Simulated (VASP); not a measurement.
# BHF₂: constrained molecular dynamics

BHF₂, molecule in box, 4 atoms in the cell. PBE, constrained or biased molecular dynamics; PAW potentials F, B, H (PBE set).

Held coordinates: R 3 2.

## Input

INCAR:
```
PREC = Normal
EDIFF = 1E-5
LREAL = False
ALGO = Normal
NELMIN = 4
ISYM = 0
LWAVE = False
LCHARG = False
IBRION = 0
ISIF = 2
TEBEG = 400
POTIM = 1.0
RANDOM_SEED = 772631 0 0
ENCUT = 400
ISMEAR = 0
SIGMA = 0.02
MDALGO = 2
SMASS = 0
LBLUEOUT = True
NSW = 40
```

KPOINTS:
```
k-points
0
Gamma
  1 1 1
```

ICONST:
```
R 3 2 0
R 3 1 7
A 2 3 1 7
M 3 2 1 7
P 3 2 3 1 7
W 3 2 1.58 9 14 7
cX 3 7
X 2 7
```

POSCAR:
```
BHF2
1.0
    8.5000000000      0.0000000000      0.0000000000
    0.0000000000      7.5000000000      0.0000000000
    0.0000000000      0.0000000000      7.5000000000
F B H
2 1 1
Direct
    0.6323352900      0.5893133400      0.4293000000
    0.3676647100      0.5988866700      0.4190333300
    0.4963117600      0.5242600000      0.4809133400
    0.4898294200      0.4011133300      0.5809666700
```

Commands:
```
cat potpaw_PBE.64/F/POTCAR potpaw_PBE.64/B/POTCAR potpaw_PBE.64/H/POTCAR > POTCAR
mpirun -np 1 vasp_gam > vasp.out
```

## Result

- Mean force dA/dxi (eV per unit): -0.63

The thermostat is set to 400 K; after its first fifth the run averages 418 K.

The constraints are off by 5.0e-06 at most, with SHAKETOL = 1e-05.

ICONST:
```
R 3 2 0
R 3 1 7
A 2 3 1 7
M 3 2 1 7
P 3 2 3 1 7
W 3 2 1.58 9 14 7
cX 3 7
X 2 7
```

REPORT:
```
MDALGO =   2
               SCALING =       0
                 CNEXP =     9.000   14.000
           EQUI_REGIME =      0
          SHAKEMAXITER =      1000
              SHAKETOL =   0.100000E-04
          SHAKETOLSOFT =   0.100000E-04
              SHAKESCA =    2.00000000
           RANDOM_SEED =            772631                0                0

   original number of atomic DOF:          9
   number of independent constraints:      1
   number of active DOF:                   8

========================================
         MD step No.       1
========================================

  Atomic velocities initialized by STEP_tb

  >Monit_coord
   mc> R          1.31328
   mc> A          2.06077
   mc> M          0.67564
   mc> P          0.99991
   mc> W          0.87656
   mc> cX         4.21865
   mc> X          0.36766

  SHAKE converged in   12 steps

  >Const_coord
   cc> R    1.31316   1.31317  0.377814E-05

  >Blue_moon
        lambda        |z|^(-1/2)    GkT           |z|^(-1/2)*(lambda+GkT)
   b_m> -0.552287E+01  0.262490E+01 -0.236498E-13 -0.144970E+02

  >Energies
                    E_tot             E_pot             E_kin               EPS                ES
[... 57 lines left out ...]
   mc> M          0.65675
   mc> P          0.97763
   mc> W          0.87656
   mc> cX         4.23228
   mc> X          0.36797

  SHAKE converged in   10 steps

  >Const_coord
   cc> R    1.31316   1.31317  0.281290E-05

  >Blue_moon
        lambda        |z|^(-1/2)    GkT           |z|^(-1/2)*(lambda+GkT)
   b_m> -0.102646E+01  0.262490E+01 -0.729975E-14 -0.269436E+01

  >Energies
                    E_tot             E_pot             E_kin               EPS                ES
   e_b>   -0.20809532E+02   -0.20934891E+02    0.12345764E+00    0.12659366E-02    0.21129902E-02

  >Temperature
               T_sim     T_inst
   tmprt>    400.000    358.164

  >Thermostat:
           s(n+1) sdot(n+1)      s(n)   sdot(n)        Qs
   s_b>   0.01684   0.00832   0.00766   0.01003   0.00336

           RANDOM_SEED =            772631               24                0
```

Limits: the run is only 0.04 ps long, so its averages are rough.

VASP 6.6.1 took 109 s on 1 core (Intel Xeon Platinum 8375C @ 2.90GHz (Ice Lake)), a shared host.
